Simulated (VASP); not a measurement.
Consider the following.

```
SrCl2
1.0
    0.00000     3.52283     3.52283
    3.52283     0.00000     3.52283
    3.52283     3.52283     0.00000
Sr Cl
1 2
Direct
  0.00000   0.00000   0.00000
  0.25000   0.25000   0.25000
  0.75000   0.75000   0.75000
```

Computed with PBE GGA, VASP's PBE PAW potentials (set 64) (plane waves; VASP). Run with 480 eV cut-off, 6×6×6 Γ-centred mesh, Gaussian smearing of 0.050 eV, potentials Sr_sv Cl.

Stress in GPa, positive for a compressed cell; the cube axes lie along x, y and z, and the ions stay on their sites.

```tsv
strain	σxx	σyy	σzz
none	-0.02	-0.02	-0.02
εzz = -1.0 %	0.16	0.16	0.66
εxx = -1.5 %, εyy = -1.5 %	1.33	1.33	0.55
```

### Question
Fit C11 and C12 to these rows, and predict the stress for εyy = -4.0 %.

### Answer
Least squares on Δσ_i = −C11 ε_i − C12 (ε_j + ε_k) over all components shown gives C11 = 70 GPa and C12 = 19 GPa, and so σxx, σyy, σzz = 0.74, 2.80, 0.74 GPa. The run gave 0.78, 2.96, 0.78 GPa; the difference holds the non-linear terms and numerical noise.

Left out are shears, moved atoms, failed runs and, from the fit, strains over 2.5 %.

The compound is SrCl2 in the fluorite structure.
